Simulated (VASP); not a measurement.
# K2SrVF6 (P1) in VASP: single point with PBE

Aim: the single point of K2SrVF6 with PBE.

Everything below comes from runs of VASP 6.6.1. Logs are shortened: lines on timing, memory, paths and dates and some standing lists are left out, and cuts for length are marked.

## (1) The crystal as given

The typed cell holds 10 atoms: a = 6.306 Å, b = 6.149 Å, c = 6.164 Å, α = 60.99°, β = 62.04°, γ = 60.15°.

The cell was built by a generator and needn't be a form met in nature.

## (2) Single point, PBE

File INCAR:

```
  ALGO = Fast
  EDIFF = 1E-6
  ENCUT = 520
  GGA = PE
  ISIF = 2
  ISMEAR = -1
  LASPH = True
  LCHARG = True
  LELF = True
  LREAL = False
  LVHAR = True
  LWAVE = False
  NBANDS = 52
  NELM = 100
  PREC = Accurate
  SIGMA = 0.1288
```

File KPOINTS:

```
Automatic mesh
0
Gamma
  4 4 4
  0 0 0.5
```

File POSCAR:

```
K2SrVF6
1.0
   -0.1262900000      4.3979370000      4.5178050000
    4.2957700000     -0.0075800000      4.3990950000
    4.3667090000      4.3501670000     -0.0785200000
K Sr F V
2 1 6 1
Direct
    0.2553900000      0.2433020000      0.2803200000
    0.7421890000      0.7459490000      0.7526420000
    0.4935690000      0.5056910000      0.5151080000
    0.7569090000      0.2370810000      0.2167060000
    0.2608480000      0.7604360000      0.2443970000
    0.2249060000      0.7454150000      0.7736030000
    0.7490760000      0.2508960000      0.7632320000
    0.2315940000      0.2190310000      0.7617090000
    0.7663680000      0.7665790000      0.2113350000
    0.9933440000      0.0092780000      0.9969110000
```

Potentials or basis: VASP PAW PBE potentials, release 64 (K_sv, Sr_sv, F, V_sv).

Started as:

```
$ cat potpaw_PBE.64/K_sv/POTCAR potpaw_PBE.64/Sr_sv/POTCAR potpaw_PBE.64/F/POTCAR potpaw_PBE.64/V_sv/POTCAR > POTCAR
$ mpirun -np 1 vasp_std > vasp.out
```

OUTCAR:

```text
EDIFF = 1E-6
   ENCUT = 520
   GGA = PE
   ISIF = 2
   ISMEAR = -1
   LASPH = True
   LREAL = False
   NELM = 100
   PREC = Accurate

 ion  position               nearest neighbor table
   1  0.255  0.243  0.280-   8 2.83   3 3.70   3 3.72   3 3.94   3 3.98
   2  0.742  0.746  0.753-   3 3.65   3 3.83   3 3.92   3 3.92
   3  0.494  0.506  0.515-   6 2.20   7 2.21   5 2.21   9 2.42   8 2.47   4 2.49   2 3.65   1 3.70
                             1 3.72   2 3.83   2 3.92   2 3.92   1 3.94   1 3.98
   4  0.757  0.237  0.217-  10 1.97   3 2.49
   5  0.261  0.760  0.244-   3 2.21  10 2.26
   6  0.225  0.745  0.774-  10 2.14   3 2.20
   7  0.749  0.251  0.763-  10 2.09   3 2.21
   8  0.232  0.219  0.762-  10 2.02   3 2.47   1 2.83
   9  0.766  0.767  0.211-  10 2.11   3 2.42
  10  0.993  0.009  0.997-   4 1.97   8 2.02   7 2.09   9 2.11   6 2.14   5 2.26

  LATTYP: Found a triclinic cell.
 ALAT       =     6.1486367732
 B/A-ratio  =     1.0025430949
 C/A-ratio  =     1.0153761635
 COS(alpha) =     0.0040129139
 COS(beta)  =     0.4821244175
 COS(gamma) =     0.4849360352

  Lattice vectors:

 A1 = (  -4.2957700000,   0.0075800000,  -4.3990950000)
 A2 = (  -4.3667090000,  -4.3501670000,   0.0785200000)
 A3 = (  -4.4220600000,   4.4055170000,   0.1187100000)

Analysis of symmetry for initial positions (statically):
=====================================================================
 Subroutine PRICEL returns:
 Original cell was already a primitive cell.

 Routine SETGRP: Setting up the symmetry group for a
 triclinic supercell.

 Subroutine GETGRP returns: Found  1 space group operations
 (whereof  1 operations were pure point group operations)
 out of a pool of  2 trial point group operations.

The static configuration has the point symmetry C_1 .

Analysis of symmetry for dynamics (positions and initial velocities):
=====================================================================
 Subroutine PRICEL returns:
 Original cell was already a primitive cell.

 Routine SETGRP: Setting up the symmetry group for a
 triclinic supercell.

 Subroutine GETGRP returns: Found  1 space group operations
 (whereof  1 operations were pure point group operations)
 out of a pool of  2 trial point group operations.

The dynamic configuration has the point symmetry C_1 .

 Subroutine INISYM returns: Found  1 space group operations
 (whereof  1 operations are pure point group operations),
 and found     1 'primitive' translations

----------------------------------------------------------------------------------------

                                     Primitive cell

  volume of cell :     172.9578

  direct lattice vectors                    reciprocal lattice vectors
    -0.126290000  4.397937000  4.517805000    -0.110640869  0.113015257  0.108236895
     4.295770000 -0.007580000  4.399095000     0.115626649 -0.114004815  0.114212208
     4.366709000  4.350167000 -0.078520000     0.112057313  0.115421285 -0.109226454

  length of vectors
     6.306216063  6.148636773  6.164273340     0.191648312  0.198522161  0.194446220

  position of ions in fractional coordinates (direct lattice)
     0.255390000  0.243302000  0.280320000
     0.742189000  0.745949000  0.752642000
     0.493569000  0.505691000  0.515108000
     0.756909000  0.237081000  0.216706000
     0.260848000  0.760436000  0.244397000
     0.224906000  0.745415000  0.773603000
     0.749076000  0.250896000  0.763232000
     0.231594000  0.219031000  0.761709000
     0.766368000  0.766579000  0.211335000
     0.993344000  0.009278000  0.996911000

  ion indices of the primitive-cell ions
   primitive index   ion index
                 1           1
                 2           2
                 3           3
                 4           4
                 5           5
                 6           6
                 7           7
                 8           8
                 9           9
                10          10

----------------------------------------------------------------------------------------

 KPOINTS: Automatic mesh

Automatic generation of k-mesh.
 Grid dimensions read from file:
 generate k-points for:    4    4    4

 Generating k-lattice:

  Cartesian coordinates                     Fractional coordinates (reciprocal lattice)
    -0.027660217  0.028253814  0.027059224     0.250000000  0.000000000  0.000000000
     0.028906662 -0.028501204  0.028553052    -0.000000000  0.250000000 -0.000000000
     0.028014328  0.028855321 -0.027306614    -0.000000000  0.000000000  0.250000000

  Length of vectors
     0.047912078  0.049630540  0.048611555

  Shift w.r.t. Gamma in fractional coordinates (k-lattice)
     0.000000000  0.000000000  0.500000000

 Subroutine IBZKPT returns following result:
 ===========================================

 Found     32 irreducible k-points:

 Following reciprocal coordinates:
            Coordinates               Weight
  0.000000  0.000000  0.125000      2.000000
  0.250000  0.000000  0.125000      2.000000
  0.500000  0.000000  0.125000      2.000000
 -0.250000 -0.000000  0.125000      2.000000
  0.000000  0.250000  0.125000      2.000000
  0.250000  0.250000  0.125000      2.000000
[... 16 lines left out ...]
  0.500000  0.250000  0.375000      2.000000
 -0.250000  0.250000  0.375000      2.000000
 [... further k-points ...]
   k-points           NKPTS =     32   k-points in BZ     NKDIM =     32   number of bands    NBANDS=     52
   number of dos      NEDOS =    301   number of ions     NIONS =     10
   total plane-waves  NPLWV = 110592
   dimension x,y,z NGX =    48 NGY =   48 NGZ =   48
   dimension x,y,z NGXF=    96 NGYF=   96 NGZF=   96
   ions per type =               2   1   6   1
   NGX,Y,Z   is equivalent  to a cutoff of  12.65, 12.98, 12.95 a.u.
   NGXF,Y,Z  is equivalent  to a cutoff of  25.31, 25.96, 25.89 a.u.
 SYSTEM =  unknown system
   PREC   = accura    normal or accurate (medium, high low for compatibility)
   ISTART =      0    job   : 0-new  1-cont  2-samecut
   ICHARG =      2    charge: 1-file 2-atom 10-const
   ISPIN  =      1    spin polarized calculation?
   LNONCOLLINEAR =      F non collinear calculations
   LSORBIT =      F    spin-orbit coupling
   LASPH  =      T    aspherical Exc in radial PAW
   ENCUT  =  520.0 eV  38.22 Ry    6.18 a.u.  11.73 11.43 11.46*2*pi/ulx,y,z
   NELM   =    100;   NELMIN=  2; NELMDL= -5     # of ELM steps
   EDIFF  = 0.1E-05   stopping-criterion for ELM
   LREAL  =      F    real-space projection
   EDIFFG = 0.1E-04   stopping-criterion for IOM
   NSW    =      0    number of steps for IOM
   IBRION =     -1    ionic relax: 0-MD 1-quasi-New 2-CG
   NFREE  =      0    steps in history (QN), initial steepest desc. (CG)
   ISIF   =      2    stress and relaxation
   ISYM   =      2    0-nonsym 1-usesym 2-fastsym
   POTIM  = 0.5000    time-step for ionic-motion
   TEBEG  =    0.0;   TEEND  =   0.0 temperature during run
   PSTRESS=    0.0 pullay stress
   NELECT =      83.0000    total number of electrons
   NUPDOWN=      -1.0000    fix difference up-down
   EMIN   =  10.00;   EMAX   =-10.00  energy-range for DOS
   EFERMI =   0.00;   METHOD = LEGACY
   ISMEAR =    -1;   SIGMA  =   0.13  broadening in eV -4-tet -1-fermi 0-gaus
   EFERMI_NEDOS =   21; number of points for ismear=-14 and -15
   IALGO  =     68    algorithm
   IMIX   =      4    mixing-type and parameters
     AMIX     =   0.40;   BMIX     =  1.00
     AMIX_MAG =   1.60;   BMIX_MAG =  1.00
  volume/ion in A,a.u.               =      17.30       116.72
  Fermi-wavevector in a.u.,A,eV,Ry     =   1.281703  2.422068 22.351149  1.642763
  Thomas-Fermi vector in A             =   2.414058
   LORBIT       =      0    0 simple, 1 ext, 2 COOP (PROOUT), +10 PAW based schemes
   GGA     = PE    functional components
   LHFCALC =     F    Hartree Fock is set to
   AEXX    =    0.0000 exact exchange contribution
   IVDW    =     0    specifies the selected vdW correction
   LEPSILON=     F    determine dielectric tensor
   LRPA    =     F    only Hartree local field effects (RPA)
 non-spin polarized calculation
 RMM-DIIS sequential band-by-band and
  energy-cutoff  :      520.00
  volume of cell :      172.96
 maximum number of plane-waves:      4678
 NGX is ok and might be reduce to    48
   NGX = 23   NGY = 23   NGZ = 23

 number of electron      83.0000007 magnetization

 Free energy of the ion-electron system (eV)
  ---------------------------------------------------
  ext. energy  EPLUGINS =         0.00000000
  ---------------------------------------------------
  free energy    TOTEN  =       -51.46596485 eV

  energy without entropy =      -50.92545325  energy(sigma->0) =      -51.19570905

 E-fermi :   4.2467     XC(G=0):  -8.7743

 val. band max:        4.2462696424   @ k =   0.2500   0.5000   0.1250
 cond. band min:       4.2477011535   @ k =   0.2500   0.2500   0.1250
 fundamental gap:      0.0014315111
 Fermi energy:         4.2467305736

 k-point     1 :       0.0000    0.0000    0.1250
  band No.  band energies     occupation
      1     -60.7595      2.00000
      2     -34.7788      2.00000
      3     -34.7225      2.00000
      4     -34.5799      2.00000
      5     -32.0159      2.00000
      6     -28.7880      2.00000
[... 44 lines left out ...]
     51       7.5905      0.00000
     52       7.7402      0.00000

 k-point     2 :       0.2500    0.0000    0.1250
  band No.  band energies     occupation
      1     -60.7595      2.00000
      2     -34.7788      2.00000
      3     -34.7225      2.00000
      4     -34.5799      2.00000
      5     -32.0157      2.00000
      6     -28.7876      2.00000
[... 44 lines left out ...]
     51       7.5900      0.00000
     52       7.8542      0.00000
[... 1153 lines left out ...]
     51       7.6920      0.00000
     52       7.9001      0.00000

 k-point    24 :      -0.2500    0.2500    0.3750
  band No.  band energies     occupation
      1     -60.7594      2.00000
      2     -34.7788      2.00000
      3     -34.7225      2.00000
      4     -34.5799      2.00000
      5     -32.0154      2.00000
      6     -28.7869      2.00000
[... 44 lines left out ...]
     51       7.7899      0.00000
     52       8.0276      0.00000

 [... further k-points ...]

------------------------ aborting loop because EDIFF is reached ----------------------------------------

  FORCE on cell =-STRESS in cart. coord.  units (eV):
  Direction    XX          YY          ZZ          XY          YZ          ZX
  --------------------------------------------------------------------------------------
  -------------------------------------------------------------------------------------
  Total        2.8787873      4.6167915     -0.6994962      0.1061535      0.0926121      0.4216226
  in kB       26.6673573     42.7671843     -6.4797125      0.9833421      0.8579025      3.9056586
  external PRESSURE =      20.9849430 kB  Pullay stress =       0.0000000 kB

 VOLUME and BASIS-vectors are now :
 -----------------------------------------------------------------------------
  energy-cutoff  :      520.00
  volume of cell :      172.96
      direct lattice vectors                 reciprocal lattice vectors
    -0.126290000  4.397937000  4.517805000    -0.110640869  0.113015257  0.108236895
     4.295770000 -0.007580000  4.399095000     0.115626649 -0.114004815  0.114212208
     4.366709000  4.350167000 -0.078520000     0.112057313  0.115421285 -0.109226454

 POSITION                                       TOTAL-FORCE (eV/Angst)
 -----------------------------------------------------------------------------------
      2.23699      2.34078      2.20210        -0.080440     -0.194026      0.034805
      6.39726      6.53256      6.57547         0.146033      0.218425      0.013654
      4.35933      4.40766      4.41398        -1.387993     -0.176796     -0.078137
      1.86915      4.26975      4.44549         0.626518      0.081919     -0.051550
      4.30093      2.20460      4.50450        -0.025831     -2.040735     -0.070342
      6.55183      4.34877      4.23449         1.566933     -0.010022      0.095428
      4.31600      6.61267      4.42797        -0.126218      1.534765      0.070886
      4.23782      4.33044      1.95003        -0.047085     -0.016345      0.319969
      4.11910      4.28397      6.81796         0.204072      0.140318      0.231202
      4.26763      8.70532      4.45027        -0.875990      0.462497     -0.565913
 -----------------------------------------------------------------------------------
    total drift:                                0.000484      0.000616      0.000046

  FREE ENERGIE OF THE ION-ELECTRON SYSTEM (eV)
  ---------------------------------------------------
  free  energy   TOTEN  =       -51.4659648459 eV

  energy  without entropy=      -50.9254532531  energy(sigma->0) =      -51.19570905
```

It took 12 min on 1 thread of Intel Xeon Platinum 8488C (Sapphire Rapids), shared host; peak memory 0.49 GiB.

What came out:

```
Free energy            : -51.4660 eV
Pressure               : 2.1 GPa
Largest force          : 2.042 eV/Å
Band gap on the k mesh : none (metal or under the smearing width)
```

Forces in eV/Å, atoms in the order of the input:
```
K   -0.080 -0.194  0.035
K    0.146  0.218  0.014
Sr  -1.388 -0.177 -0.078
F    0.627  0.082 -0.052
F   -0.026 -2.041 -0.070
F    1.567 -0.010  0.095
F   -0.126  1.535  0.071
F   -0.047 -0.016  0.320
F    0.204  0.140  0.231
V   -0.876  0.462 -0.566
```

Stress tensor (GPa, compression positive):
```
 2.67  0.10  0.39
 0.10  4.28  0.09
 0.39  0.09 -0.65
```

Caveat: an odd number of electrons without spin polarisation forces a metal; a magnetic or distorted state may lie lower; the run has no spin polarisation; semilocal functionals often make such compounds metallic where correlation or magnetic order opens a gap, which also shifts bond lengths. With open d or f shells a metallic result of PBE can be an artefact of self-interaction; +U or a hybrid may open a gap.
